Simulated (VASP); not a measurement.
Consider the following.

```
CELL_PARAMETERS angstrom
      0.00000     1.72881     1.72881
      1.72881     0.00000     1.72881
      1.72881     1.72881     0.00000
ATOMIC_POSITIONS crystal
  Ni 0.00000 0.00000 0.00000
```
Starting moments (μB, in the order of the record's atoms Ni): 0.6.

Level of theory: PBEsol GGA, VASP's PBE PAW potentials (set 64) (plane waves; VASP 6.6.1). Numerical set-up: 480 eV cut-off, 22×22×22 Γ-centred mesh, first-order Methfessel-Paxton smearing of 0.10 eV, potentials Ni.

Each row applies one change to this cell, which was relaxed at other settings and keeps the small stress of the first row; at a fixed cut-off the stress holds a Pulay part, so it need not integrate to ΔE exactly. Stress is in GPa, positive when the cell is compressed.

| change | ΔE (meV/atom) | σxx | σyy | σzz | largest shear component, with its sign (GPa) | largest force (eV/Å) | moment (μB) |
|---|---|---|---|---|---|---|---|
| none | 0.0 | 1.06 | 1.06 | 1.06 | 0.00 | 0.000 | 0.64 |
| isotropic strain of +0.5 % | 0.6 | -2.30 | -2.30 | -2.30 | 0.00 | 0.000 | 0.64 |
| isotropic strain of -0.5 % | 2.8 | 4.70 | 4.70 | 4.70 | 0.00 | 0.000 | 0.64 |
| isotropic strain of +1.0 % | ___ | ___ | ___ | ___ | ___ | ___ | ___ |
| isotropic strain of -1.0 % | 9.2 | 8.62 | 8.62 | 8.62 | 0.00 | 0.000 | 0.64 |
| isotropic strain of +1.5 % | 11.2 | -8.30 | -8.30 | -8.30 | 0.00 | 0.000 | 0.65 |
| isotropic strain of -1.5 % | 19.3 | 12.85 | 12.85 | 12.85 | 0.00 | 0.000 | 0.64 |
| isotropic strain of +2.0 % | 20.8 | -10.95 | -10.95 | -10.95 | 0.00 | 0.000 | 0.65 |
| isotropic strain of -2.0 % | ___ | ___ | ___ | ___ | ___ | ___ | ___ |
| isotropic strain of +2.5 % | 33.1 | -13.39 | -13.39 | -13.39 | 0.00 | 0.000 | 0.65 |
| isotropic strain of -2.5 % | 51.9 | 22.27 | 22.27 | 22.27 | 0.00 | 0.000 | 0.62 |
| isotropic strain of +3.0 % | 47.9 | -15.64 | -15.64 | -15.64 | 0.00 | 0.000 | 0.65 |
| isotropic strain of -3.0 % | 74.7 | 27.41 | 27.41 | 27.41 | 0.00 | 0.000 | 0.61 |

Problem. What belongs in the gaps?

Solution. 
- isotropic strain of -2.0 %, ΔE (meV/atom): 33.5
- isotropic strain of -2.0 %, σxx: 17.40
- isotropic strain of -2.0 %, σyy: 17.40
- isotropic strain of -2.0 %, σzz: 17.40
- isotropic strain of -2.0 %, largest shear component, with its sign (GPa): 0.00
- isotropic strain of -2.0 %, largest force (eV/Å): 0.000
- isotropic strain of -2.0 %, moment (μB): 0.63
- isotropic strain of +1.0 %, ΔE (meV/atom): 4.4
- isotropic strain of +1.0 %, σxx: -5.42
- isotropic strain of +1.0 %, σyy: -5.42
- isotropic strain of +1.0 %, σzz: -5.42
- isotropic strain of +1.0 %, largest shear component, with its sign (GPa): 0.00
- isotropic strain of +1.0 %, largest force (eV/Å): 0.000
- isotropic strain of +1.0 %, moment (μB): 0.65

Failed runs are left out, and for metals the shear rows, which the mesh's noise covers.

The compound is Ni in the fcc structure. The spin order is the one that the start imposed; others were not tried in this run.
